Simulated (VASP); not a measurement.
VASP runs on Ta2N share one base input (PBE GGA, plane waves, VASP's PBE PAW potentials (set 64)) and change the settings named in each case.

**INCAR**
```
# general
SYSTEM   =  Ta2N
PREC     =  Accurate
ENCUT    =  400
LREAL    =  .False.
LASPH    =  .True.

# electronic loop
EDIFF    =  1E-6
NELM     =  100
ALGO     =  Normal
LMAXMIX  =  6

# smearing
ISMEAR   =  0
SIGMA    =  0.1

# functional
GGA      =  PE

# ions
ISIF     =  2

# output
LWAVE    =  .False.
LCHARG   =  .False.
```

**KPOINTS**
```
Automatic mesh
0
gamma
8 8 1
0 0 0
```

POSCAR:
```
Ta2N
1
    3.1078790000     0.0000000000     0.0000000000
   -1.5539400000     2.6915030000     0.0000000000
    0.0000000000     0.0000000000    22.2205000000
Ta N
6 3
Direct
  0.6666670000   0.3333330000   0.2250170000
  0.3333330000   0.6666670000   0.3366620000
  0.6666670000   0.3333330000   0.4441750000
  0.3333330000   0.6666670000   0.5558200000
  0.6666670000   0.3333330000   0.6633380000
  0.3333330000   0.6666670000   0.7749830000
  0.0000000000   0.0000000000   0.2808400000
  0.0000000000   0.0000000000   0.4999980000
  0.0000000000   0.0000000000   0.7191600000
```

POTCAR, in this order: Ta_pv N (PBE.64 set). Program: vasp_std.

```csv
change,E (eV/atom),largest force (eV/Å),−TS (eV)
base run,-11.1192,0.561,-0.0194
GGA = PS,-11.7817,1.137,-0.0186
"GGA_COMPAT = .FALSE., LNONCOLLINEAR = .TRUE., LSORBIT = .TRUE., MAGMOM = 0.0 0.0 0.0 0.0 0.0 0.0 0.0 0.0 0.0 0.0 0.0 0.0 0.0 0.0 0.0 0.0 0.0 0.0 0.0 0.0 0.0 0.0 0.0 0.0 0.0 0.0 0.0, program vasp_ncl",-11.5843,0.562,-0.0200
KPOINTS 4×4×1 Γ-centred mesh,-11.0756,0.586,-0.0489
"LDAU = .TRUE., LDAUJ = 0 0, LDAUL = 2 -1, LDAUTYPE = 2, LDAUU = 7.0 0",-7.0832,1.504,-0.0176
```
 Energies of different potentials or functionals have different zeros.  The cell holds a wide vacuum, so values per volume refer to the whole cell.

The cell is a sheet with vacuum, built from a database entry that may be metastable or hypothetical.
